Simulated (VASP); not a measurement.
VASP runs on SnO (litharge) share one base input (PBE GGA, plane waves, VASP's PBE PAW potentials (set 64)) and change the settings named in each case.

POSCAR:
```
SnO
4.7863180
  0.7877550134   0.0000000000   0.0000000000
  0.0000000000   0.7716394941   0.0000000000
  0.0000000000   0.0000000000   1.0000000000
Sn O
2 2
direct
  0.5000000000   0.0000000000   0.7620000000
  0.0000000000   0.5000000000   0.2380000000
  0.5000000000   0.5000000000   0.0000000000
  0.0231160000   0.0000000000   0.0000000000
```

### INCAR
```
# general
SYSTEM   =  SnO
PREC     =  Accurate
ENCUT    =  520   # plane-wave cut-off (eV)
LREAL    =  .FALSE.
LASPH    =  .TRUE.   # aspherical one-centre terms

# electronic loop
EDIFF    =  1E-6   # SCF stop (eV)
NELM     =  100
ALGO     =  Normal
LMAXMIX  =  4   # l cut-off of mixed one-centre charges

# smearing
ISMEAR   =  0   # Gaussian
SIGMA    =  0.05

# functional
GGA      =  PE

# ions
ISIF     =  2   # forces and stress, cell fixed

# output
LWAVE    =  .FALSE.
LCHARG   =  .FALSE.
```

### KPOINTS
```
Automatic mesh
0
Gamma
5 6 4
0 0 0
```

POTCAR, in this order: Sn_d O (PBE.64 set). Program: vasp_std.

```csv
change,E(σ→0) (eV/atom),pressure (GPa),largest force (eV/Å),−TS (eV),irreducible k-points
base run,-5.6169,10.67,1.302,0.0000,44
KPOINTS 1×1×1 Γ-centred mesh,-4.5203,24.48,2.256,0.0000,1
KPOINTS 4×5×3 Γ-centred mesh,-5.6171,10.63,1.318,0.0000,21
KPOINTS 6×7×5 Γ-centred mesh,-5.6170,10.63,1.313,-0.0004,64
KPOINTS 7×8×5 Γ-centred mesh,-5.6170,10.62,1.314,-0.0004,90
KPOINTS 8×9×6 Γ-centred mesh,-5.6171,10.57,1.334,-0.0005,130
KPOINTS 9×11×7 Γ-centred mesh,-5.6172,10.56,1.335,-0.0004,192
```
 Unless said otherwise, spin-orbit coupling is left out, though it shifts the bands of the heavy elements here.

Left out are runs that ran out of time, are held back, or changed the cell or the kind of run, fixed moments of cells without a moment, rows past the twelfth, gaps on odd meshes, pressures of charged cells and columns that move by less than the noise.

The compound is SnO in a distorted litharge structure: the cell is strained (a = 3.770 Å and b = 3.693 Å, which are equal in litharge itself) and one O atom is shifted off its site along a, which lowers the symmetry to Pm. The cell was not relaxed at this level, forces remain on its atoms.
